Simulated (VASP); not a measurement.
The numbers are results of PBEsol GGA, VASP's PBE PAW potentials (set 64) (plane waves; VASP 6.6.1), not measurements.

VASP ran on this input.

### KPOINTS
```
kpoints
0
gamma
7 7 4
0 0 0
```

### POSCAR
```
InN
3.5655330
  1.0000000000   0.0000000000   0.0000000000
 -0.4999998598   0.8660253600   0.0000000000
  0.0000000000   0.0000000000   1.6145235509
In N
2 2
Direct
  0.6666670000   0.3333330000   0.5004800000
  0.3333330000   0.6666670000   0.0004800000
  0.6666670000   0.3333330000   0.8795200000
  0.3333330000   0.6666670000   0.3795200000
```

### INCAR
```
# general
SYSTEM   =  InN
PREC     =  Accurate
ENCUT    =  400
LREAL    =  .FALSE.   # projection in real space or not
LASPH    =  .TRUE.   # aspherical one-centre terms

# electronic loop
EDIFF    =  1E-12   # SCF stop (eV)
NELM     =  100   # most electronic steps
ALGO     =  Normal   # blocked Davidson
LMAXMIX  =  4   # l cut-off of mixed one-centre charges

# smearing
ISMEAR   =  1   # Methfessel-Paxton
SIGMA    =  0.136

# functional
GGA      =  PS

# ions
ISIF     =  2

# output
LWAVE    =  .FALSE.
LCHARG   =  .FALSE.
```

POTCAR, in this order: In_d N (PBE.64 set). Program: vasp_std.

The resulting files:

OUTCAR:
```
 ion  position               nearest neighbor table
   1  0.667  0.333  0.500-   4 2.17   4 2.17   4 2.17   3 2.18   2 3.54   2 3.54   2 3.54   2 3.54
                             2 3.54   2 3.54
   2  0.333  0.667  0.000-   3 2.17   3 2.17   3 2.17   4 2.18   1 3.54   1 3.54   1 3.54   1 3.54
                             1 3.54   1 3.54
   3  0.667  0.333  0.880-   2 2.17   2 2.17   2 2.17   1 2.18
   4  0.333  0.667  0.380-   1 2.17   1 2.17   1 2.17   2 2.18
  LATTYP: Found a hexagonal cell.
 ALAT       =     3.5655330000
 C/A-ratio  =     1.6145235509
 Subroutine PRICEL returns:
 Original cell was already a primitive cell.
 Subroutine GETGRP returns: Found 12 space group operations
The static configuration has the point symmetry C_3v.
 The point group associated with its full space group is C_6v.
The dynamic configuration has the point symmetry C_3v.
 Subroutine INISYM returns: Found 12 space group operations
 Subroutine IBZKPT returns following result:
 Found     24 irreducible k-points:

 Following reciprocal coordinates:
            Coordinates               Weight
  0.000000  0.000000  0.000000      1.000000
  0.142857  0.000000  0.000000      6.000000
  0.285714  0.000000  0.000000      6.000000
  0.428571  0.000000  0.000000      6.000000
  0.142857  0.142857  0.000000      6.000000
  0.285714  0.142857  0.000000     12.000000
  0.428571  0.142857  0.000000      6.000000
  0.285714  0.285714  0.000000      6.000000
  0.000000  0.000000  0.250000      2.000000
  0.142857  0.000000  0.250000     12.000000
  0.285714  0.000000  0.250000     12.000000
  0.428571  0.000000  0.250000     12.000000
  0.142857  0.142857  0.250000     12.000000
  0.285714  0.142857  0.250000     24.000000
  0.428571  0.142857  0.250000     12.000000
  0.285714  0.285714  0.250000     12.000000
  0.000000  0.000000  0.500000      1.000000
  0.142857  0.000000  0.500000      6.000000
  0.285714  0.000000  0.500000      6.000000
  0.428571  0.000000  0.500000      6.000000
  0.142857  0.142857  0.500000      6.000000
  0.285714  0.142857  0.500000     12.000000
  0.428571  0.142857  0.500000      6.000000
  0.285714  0.285714  0.500000      6.000000
   k-points           NKPTS =     24   k-points in BZ     NKDIM =     24   number of bands    NBANDS=     22
   number of dos      NEDOS =    301   number of ions     NIONS =      4
   total plane-waves  NPLWV =  23040
   dimension x,y,z NGX =    24 NGY =   24 NGZ =   40
   dimension x,y,z NGXF=    48 NGYF=   48 NGZF=   80
   ions per type =               2   2
   PREC   = accura    normal or accurate (medium, high low for compatibility)
   ISTART =      0    job   : 0-new  1-cont  2-samecut
   ICHARG =      2    charge: 1-file 2-atom 10-const
   ISPIN  =      1    spin polarized calculation?
   LNONCOLLINEAR =      F non collinear calculations
   LSORBIT =      F    spin-orbit coupling
   INIWAV =      1    electr: 0-lowe 1-rand  2-diag
   ENCUT  =  400.0 eV  29.40 Ry    5.42 a.u.   5.81  5.81  9.39*2*pi/ulx,y,z
   NELM   =    100;   NELMIN=  2; NELMDL= -5     # of ELM steps
   EDIFF  = 0.1E-11   stopping-criterion for ELM
   LREAL  =      F    real-space projection
   NLSPLINE    = F    spline interpolate recip. space projectors
   LMAXMIX     =    4 max onsite mixed and CHGCAR
   VOSKOWN=      0    Vosko Wilk Nusair interpolation
   EDIFFG = 0.1E-10   stopping-criterion for IOM
   NSW    =      0    number of steps for IOM
   NBLOCK =      1;   KBLOCK =      1    inner block; outer block
   IBRION =     -1    ionic relax: 0-MD 1-quasi-New 2-CG
   NFREE  =      0    steps in history (QN), initial steepest desc. (CG)
   ISIF   =      2    stress and relaxation
   ISYM   =      2    0-nonsym 1-usesym 2-fastsym
   TEIN   =    0.0    initial temperature
   TEBEG  =    0.0;   TEEND  =   0.0 temperature during run
...
```

**OSZICAR**
```
...
DAV:  12    -0.231510062322E+02    0.14929E-03   -0.40939E-04  1690   0.245E-01    0.316E-02
DAV:  13    -0.231509969604E+02    0.92718E-05   -0.98778E-05  1670   0.800E-02    0.166E-02
DAV:  14    -0.231509976077E+02   -0.64729E-06   -0.41096E-06  1176   0.200E-02    0.657E-03
DAV:  15    -0.231509973285E+02    0.27922E-06   -0.18501E-06  1902   0.154E-02    0.265E-03
DAV:  16    -0.231509973061E+02    0.22399E-07   -0.25181E-07  1590   0.591E-03    0.151E-03
DAV:  17    -0.231509972733E+02    0.32777E-07   -0.10239E-08  1214   0.951E-04    0.575E-04
DAV:  18    -0.231509972728E+02    0.50386E-09   -0.36362E-09  1848   0.832E-04    0.386E-04
DAV:  19    -0.231509972673E+02    0.55470E-08   -0.11076E-09  1656   0.257E-04    0.841E-05
DAV:  20    -0.231509972672E+02    0.87766E-10   -0.46862E-11  1686   0.572E-05    0.525E-05
DAV:  21    -0.231509972662E+02    0.96998E-09   -0.28620E-13  1794   0.251E-05    0.277E-05
DAV:  22    -0.231509972664E+02   -0.17963E-09    0.65408E-13   798   0.726E-06    0.265E-05
DAV:  23    -0.231509972659E+02    0.53569E-09    0.25611E-12   866   0.248E-06    0.264E-05
DAV:  24    -0.231509972661E+02   -0.19645E-09   -0.20706E-12   910   0.168E-06    0.264E-05
DAV:  25    -0.231509972664E+02   -0.39199E-09   -0.67192E-13   734   0.608E-07    0.263E-05
DAV:  26    -0.231509972663E+02    0.17963E-09   -0.13202E-12   814   0.429E-07    0.263E-05
DAV:  27    -0.231509972658E+02    0.43110E-09   -0.10426E-12   782   0.268E-07    0.263E-05
DAV:  28    -0.231509972663E+02   -0.42382E-09    0.31880E-12   688   0.167E-07    0.263E-05
DAV:  29    -0.231509972669E+02   -0.62710E-09    0.89160E-13   766   0.104E-07    0.263E-05
DAV:  30    -0.231509972660E+02    0.91313E-09    0.14657E-12   708   0.588E-08    0.263E-05
DAV:  31    -0.231509972667E+02   -0.76170E-09   -0.33553E-13   804   0.456E-08    0.263E-05
DAV:  32    -0.231509972668E+02   -0.58208E-10    0.24263E-13   644   0.280E-08    0.263E-05
DAV:  33    -0.231509972664E+02    0.37244E-09    0.14326E-12   780   0.283E-08    0.263E-05
DAV:  34    -0.231509972663E+02    0.11732E-09    0.61827E-13   740   0.129E-07    0.263E-05
DAV:  35    -0.231509972669E+02   -0.55934E-09    0.90203E-13   650   0.517E-08    0.263E-05
DAV:  36    -0.231509972663E+02    0.54888E-09    0.14595E-12   786   0.376E-08    0.263E-05
DAV:  37    -0.231509972660E+02    0.34925E-09    0.21226E-12   712   0.196E-08    0.263E-05
DAV:  38    -0.231509972660E+02   -0.35925E-10    0.20953E-12   654   0.133E-08    0.263E-05
DAV:  39    -0.231509972658E+02    0.20736E-09   -0.30192E-13   748   0.433E-08    0.263E-05
DAV:  40    -0.231509972664E+02   -0.64665E-09    0.20901E-12   706   0.229E-08    0.263E-05
DAV:  41    -0.231509972667E+02   -0.27603E-09    0.22187E-12   778   0.215E-08    0.263E-05
DAV:  42    -0.231509972666E+02    0.11914E-09    0.23558E-12   720   0.174E-08    0.263E-05
DAV:  43    -0.231509972668E+02   -0.20100E-09    0.22403E-12   694   0.123E-08    0.263E-05
DAV:  44    -0.231509972660E+02    0.77534E-09    0.12403E-12   870   0.135E-07    0.263E-05
DAV:  45    -0.231509972662E+02   -0.23010E-09    0.57364E-13   778   0.583E-08    0.263E-05
DAV:  46    -0.231509972664E+02   -0.10868E-09    0.40632E-12   680   0.230E-08    0.263E-05
DAV:  47    -0.231509972664E+02   -0.50477E-10    0.11921E-12   800   0.115E-07    0.263E-05
DAV:  48    -0.231509972664E+02   -0.15916E-10    0.12996E-12   776   0.826E-08    0.263E-05
DAV:  49    -0.231509972663E+02    0.11232E-09    0.24565E-12   706   0.274E-08    0.263E-05
DAV:  50    -0.231509972667E+02   -0.35789E-09    0.16107E-12   802   0.256E-08    0.263E-05
DAV:  51    -0.231509972669E+02   -0.20509E-09    0.15013E-12   830   0.534E-08    0.263E-05
DAV:  52    -0.231509972659E+02    0.93223E-09    0.12485E-12   754   0.559E-08    0.263E-05
DAV:  53    -0.231509972666E+02   -0.62983E-09   -0.74307E-13   750   0.361E-08    0.263E-05
DAV:  54    -0.231509972662E+02    0.41246E-09    0.20866E-12   800   0.526E-08    0.263E-05
DAV:  55    -0.231509972666E+02   -0.43883E-09    0.13096E-12   832   0.615E-08    0.263E-05
DAV:  56    -0.231509972658E+02    0.76943E-09    0.17661E-12   756   0.311E-08    0.263E-05
DAV:  57    -0.231509972664E+02   -0.55343E-09    0.21109E-12   728   0.444E-08    0.263E-05
DAV:  58    -0.231509972665E+02   -0.10186E-09    0.31975E-12   848   0.298E-07    0.263E-05
DAV:  59    -0.231509972667E+02   -0.20054E-09   -0.49507E-13   736   0.171E-07    0.263E-05
DAV:  60    -0.231509972657E+02    0.99453E-09    0.21123E-12   808   0.576E-08    0.263E-05
DAV:  61    -0.231509972664E+02   -0.74260E-09    0.15626E-12   936   0.150E-07    0.263E-05
DAV:  62    -0.231509972657E+02    0.73669E-09    0.41679E-13   672   0.158E-08    0.263E-05
DAV:  63    -0.231509972659E+02   -0.19463E-09    0.36942E-13   688   0.154E-08    0.263E-05
DAV:  64    -0.231509972663E+02   -0.44065E-09    0.14344E-12   918   0.228E-08    0.263E-05
DAV:  65    -0.231509972656E+02    0.69031E-09    0.89776E-13   778   0.729E-09    0.263E-05
DAV:  66    -0.231509972659E+02   -0.25102E-09    0.25866E-12   814   0.255E-07    0.263E-05
DAV:  67    -0.231509972666E+02   -0.74624E-09   -0.71301E-13   672   0.348E-08    0.263E-05
DAV:  68    -0.231509972658E+02    0.80490E-09    0.30845E-12   794   0.213E-08    0.263E-05
DAV:  69    -0.231509972665E+02   -0.68894E-09    0.35874E-13   868   0.180E-08    0.263E-05
DAV:  70    -0.231509972659E+02    0.60118E-09    0.21194E-12   744   0.909E-08    0.263E-05
DAV:  71    -0.231509972660E+02   -0.44110E-10    0.15103E-12   914   0.115E-07    0.263E-05
DAV:  72    -0.231509972657E+02    0.24238E-09   -0.14830E-13   694   0.154E-08    0.263E-05
DAV:  73    -0.231509972668E+02   -0.10873E-08    0.25381E-12   814   0.125E-07    0.263E-05
DAV:  74    -0.231509972667E+02    0.11596E-09    0.34337E-12   722   0.677E-08    0.263E-05
DAV:  75    -0.231509972669E+02   -0.18917E-09   -0.11363E-12   766   0.793E-08    0.263E-05
DAV:  76    -0.231509972660E+02    0.88858E-09    0.10161E-12   766   0.335E-07    0.263E-05
DAV:  77    -0.231509972664E+02   -0.42064E-09    0.21430E-12   724   0.353E-08    0.263E-05
DAV:  78    -0.231509972668E+02   -0.35834E-09    0.27639E-12   674   0.409E-08    0.263E-05
DAV:  79    -0.231509972668E+02   -0.23192E-10    0.19907E-12   748   0.286E-08    0.263E-05
DAV:  80    -0.231509972664E+02    0.36880E-09    0.42153E-13   630   0.221E-08    0.263E-05
DAV:  81    -0.231509972661E+02    0.31878E-09   -0.47309E-13   922   0.240E-08    0.263E-05
DAV:  82    -0.231509972666E+02   -0.48294E-09    0.89860E-13   666   0.284E-08    0.263E-05
DAV:  83    -0.231509972665E+02    0.66848E-10    0.76980E-13   680   0.104E-08    0.263E-05
DAV:  84    -0.231509972666E+02   -0.11369E-09    0.10538E-12   734   0.872E-09    0.263E-05
DAV:  85    -0.231509972659E+02    0.70440E-09    0.97632E-13   782   0.426E-08    0.263E-05
DAV:  86    -0.231509972668E+02   -0.87039E-09    0.65142E-13   728   0.199E-07    0.263E-05
DAV:  87    -0.231509972663E+02    0.51841E-09    0.16628E-12   818   0.101E-07    0.263E-05
DAV:  88    -0.231509972668E+02   -0.51614E-09    0.29629E-12   666   0.489E-08    0.263E-05
DAV:  89    -0.231509972658E+02    0.10518E-08    0.18284E-12   838   0.856E-08    0.263E-05
DAV:  90    -0.231509972664E+02   -0.59936E-09   -0.79657E-13   786   0.115E-07    0.263E-05
DAV:  91    -0.231509972668E+02   -0.49886E-09    0.33556E-13   730   0.877E-08    0.263E-05
DAV:  92    -0.231509972664E+02    0.47112E-09    0.44747E-13   794   0.317E-08    0.263E-05
DAV:  93    -0.231509972664E+02   -0.71850E-10   -0.59527E-13   754   0.219E-08    0.263E-05
DAV:  94    -0.231509972663E+02    0.14552E-09    0.40834E-13   642   0.115E-08    0.263E-05
DAV:  95    -0.231509972666E+02   -0.25329E-09   -0.72530E-13   724   0.111E-08    0.263E-05
DAV:  96    -0.231509972663E+02    0.22283E-09   -0.17684E-12   700   0.151E-08    0.263E-05
DAV:  97    -0.231509972657E+02    0.62028E-09   -0.54460E-13   676   0.548E-08    0.263E-05
DAV:  98    -0.231509972664E+02   -0.67666E-09   -0.56436E-13   764   0.118E-08    0.263E-05
DAV:  99    -0.231509972662E+02    0.17644E-09   -0.29206E-13   722   0.101E-08    0.263E-05
DAV: 100    -0.231509972669E+02   -0.67894E-09    0.13420E-12   682   0.514E-09
   1 F= -.23150997E+02 E0= -.23151253E+02  d E =0.767142E-03
```

File OUTCAR:
```
------------------------ aborting loop EDIFF was not reached (unconverged)  ----------------------------
  FORCE on cell =-STRESS in cart. coord.  units (eV):
  Direction    XX          YY          ZZ          XY          YZ          ZX
  --------------------------------------------------------------------------------------
  Total       -2.0180060     -2.0180058     -1.9742320     -0.0000003      0.0000000      0.0000000
  in kB      -51.0134467    -51.0134416    -49.9068762     -0.0000083      0.0000000      0.0000000
  external PRESSURE =     -50.6445882 kB  Pullay stress =       0.0000000 kB
  volume of cell :       63.38
      direct lattice vectors                 reciprocal lattice vectors
     3.565533000  0.000000000  0.000000000     0.280462977  0.161925338  0.000000000
    -1.782766000  3.087842000  0.000000000     0.000000000  0.323850767  0.000000000
     0.000000000  0.000000000  5.756637000     0.000000000  0.000000000  0.173712534
 POSITION                                       TOTAL-FORCE (eV/Angst)
 -----------------------------------------------------------------------------------
      1.78277      1.02928      2.88108         0.000000      0.000000      0.002501
     -0.00000      2.05856      0.00276         0.000000     -0.000000      0.002501
      1.78277      1.02928      5.06308        -0.000000      0.000000     -0.002501
     -0.00000      2.05856      2.18476         0.000000     -0.000000     -0.002501
 -----------------------------------------------------------------------------------
    total drift:                               -0.001324      0.000763      0.000280
  FREE ENERGIE OF THE ION-ELECTRON SYSTEM (eV)
  ---------------------------------------------------
  free  energy   TOTEN  =       -23.1509972669 eV

  energy  without entropy=      -23.1517644087  energy(sigma->0) =      -23.15125298
```
(Selected blocks of OUTCAR.)

### stdout
```
...
DAV:  81    -0.231509972661E+02    0.31878E-09   -0.47309E-13   922   0.240E-08    0.263E-05
DAV:  82    -0.231509972666E+02   -0.48294E-09    0.89860E-13   666   0.284E-08    0.263E-05
DAV:  83    -0.231509972665E+02    0.66848E-10    0.76980E-13   680   0.104E-08    0.263E-05
DAV:  84    -0.231509972666E+02   -0.11369E-09    0.10538E-12   734   0.872E-09    0.263E-05
DAV:  85    -0.231509972659E+02    0.70440E-09    0.97632E-13   782   0.426E-08    0.263E-05
DAV:  86    -0.231509972668E+02   -0.87039E-09    0.65142E-13   728   0.199E-07    0.263E-05
DAV:  87    -0.231509972663E+02    0.51841E-09    0.16628E-12   818   0.101E-07    0.263E-05
DAV:  88    -0.231509972668E+02   -0.51614E-09    0.29629E-12   666   0.489E-08    0.263E-05
DAV:  89    -0.231509972658E+02    0.10518E-08    0.18284E-12   838   0.856E-08    0.263E-05
DAV:  90    -0.231509972664E+02   -0.59936E-09   -0.79657E-13   786   0.115E-07    0.263E-05
DAV:  91    -0.231509972668E+02   -0.49886E-09    0.33556E-13   730   0.877E-08    0.263E-05
DAV:  92    -0.231509972664E+02    0.47112E-09    0.44747E-13   794   0.317E-08    0.263E-05
DAV:  93    -0.231509972664E+02   -0.71850E-10   -0.59527E-13   754   0.219E-08    0.263E-05
DAV:  94    -0.231509972663E+02    0.14552E-09    0.40834E-13   642   0.115E-08    0.263E-05
DAV:  95    -0.231509972666E+02   -0.25329E-09   -0.72530E-13   724   0.111E-08    0.263E-05
DAV:  96    -0.231509972663E+02    0.22283E-09   -0.17684E-12   700   0.151E-08    0.263E-05
DAV:  97    -0.231509972657E+02    0.62028E-09   -0.54460E-13   676   0.548E-08    0.263E-05
DAV:  98    -0.231509972664E+02   -0.67666E-09   -0.56436E-13   764   0.118E-08    0.263E-05
DAV:  99    -0.231509972662E+02    0.17644E-09   -0.29206E-13   722   0.101E-08    0.263E-05
DAV: 100    -0.231509972669E+02   -0.67894E-09    0.13420E-12   682   0.514E-09

 -----------------------------------------------------------------------------
|                                                                             |
|           W    W    AA    RRRRR   N    N  II  N    N   GGGG   !!!           |
|           W    W   A  A   R    R  NN   N  II  NN   N  G    G  !!!           |
|           W    W  A    A  R    R  N N  N  II  N N  N  G       !!!           |
|           W WW W  AAAAAA  RRRRR   N  N N  II  N  N N  G  GGG   !            |
|           WW  WW  A    A  R   R   N   NN  II  N   NN  G    G                |
|           W    W  A    A  R    R  N    N  II  N    N   GGGG   !!!           |
|                                                                             |
|     The electronic self-consistency was not achieved in the given           |
|     number of steps (NELM). The forces and other quantities evaluated       |
|     might not be reliable so examine the results carefully. If you find     |
|     spurious results, we suggest increasing NELM, if you were close to      |
|     convergence or switching to a different ALGO or adjusting the           |
|     density mixing parameters otherwise.                                    |
|                                                                             |
 -----------------------------------------------------------------------------

   1 F= -.23150997E+02 E0= -.23151253E+02  d E =0.767142E-03
```

Convergence was not reached.

At this cut-off the stress carries a Pulay error, which pulls relaxed volumes low.

The structure comes from a computed database's InN entry; how it stands against other phases isn't given here. The cell was not relaxed at this level. The run is one of a series of settings (EDIFF = 1E-12 against the base run), some of them coarse on purpose.
